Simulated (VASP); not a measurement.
Level of theory: PBE GGA with D4 dispersion, VASP's PBE PAW potentials (set 64) (plane waves; VASP).

VASP input:

File KPOINTS:
```
kpoints
0
gamma
10 10 6
```

### INCAR
```
LCHARG = .True.
IVDW = 13
PREC = Accurate
LEFG = .True.
ISPIN = 2   ! spin-polarised
ISIF = 2   ! forces and stress, cell fixed
NELM = 100
ISMEAR = -5
MAGMOM = 2*3.0 2*-0.1
LMAXMIX = 4
EDIFF = 1E-7   ! SCF stop (eV)
LREAL = .False.   ! projection in real space or not
SYSTEM = MnSb
LWAVE = .False.
LASPH = .True.   ! aspherical one-centre terms
NEDOS = 601   ! DOS grid
ENCUT = 520
ALGO = Normal   ! blocked Davidson
LORBIT = 11   ! lm-projected
GGA = PE
```

**POSCAR**
```
MnSb
1
    2.0024868700    -3.4684090751     0.0000000000
    2.0024868700     3.4684090751    -0.0000000000
   -0.0000000000    -0.0000000000     5.4837053951
Mn Sb
2 2
Direct
  0.0000000000   1.0000000000   0.5000000000
  0.0000000000   1.0000000000   0.0000000000
  0.3333330000   0.6666670000   0.2500000000
  0.6666670000   0.3333330000   0.7500000000
```

POTCAR, in this order: Mn_pv Sb (PBE.64 set). Program: vasp_std.

For a metal the tetrahedron method with Blöchl corrections gives inexact stress and forces. Unless said otherwise, spin-orbit coupling is left out, though it shifts the bands of the heavy elements here.

Q: Predict the energy per atom (σ→0), cell moment, dispersion energy, band gap (on the k-mesh).

A: 
* **energy per atom (σ→0)**: -7.049 eV/atom
* **cell moment**: 5.88 μB
* **dispersion energy**: -1.892 eV
* **band gap (on the k-mesh)**: none (metal, semimetal or under 0.01 eV)

**OSZICAR**
```
...
DAV:  13    -0.263052343861E+02    0.11024E-03   -0.10766E-04  6260   0.832E-02    0.747E-02
DAV:  14    -0.263052340481E+02    0.33791E-06   -0.22876E-05  6110   0.292E-02    0.262E-02
DAV:  15    -0.263052153644E+02    0.18684E-04   -0.24900E-06  6135   0.151E-02    0.899E-03
DAV:  16    -0.263052137018E+02    0.16627E-05   -0.34448E-07  5053   0.495E-03    0.258E-03
DAV:  17    -0.263052171666E+02   -0.34648E-05   -0.70257E-08  2945   0.228E-03    0.133E-03
DAV:  18    -0.263052165165E+02    0.65005E-06   -0.28931E-08  2869   0.126E-03    0.733E-04
DAV:  19    -0.263052164455E+02    0.71040E-07   -0.45659E-09  2865   0.573E-04
   1 F= -.28197660E+02 E0= -.28197660E+02  d E =0.000000E+00  mag=     5.8803
```

The compound is MnSb in the NiAs type structure. It was relaxed first, which changed the volume by -11 %.
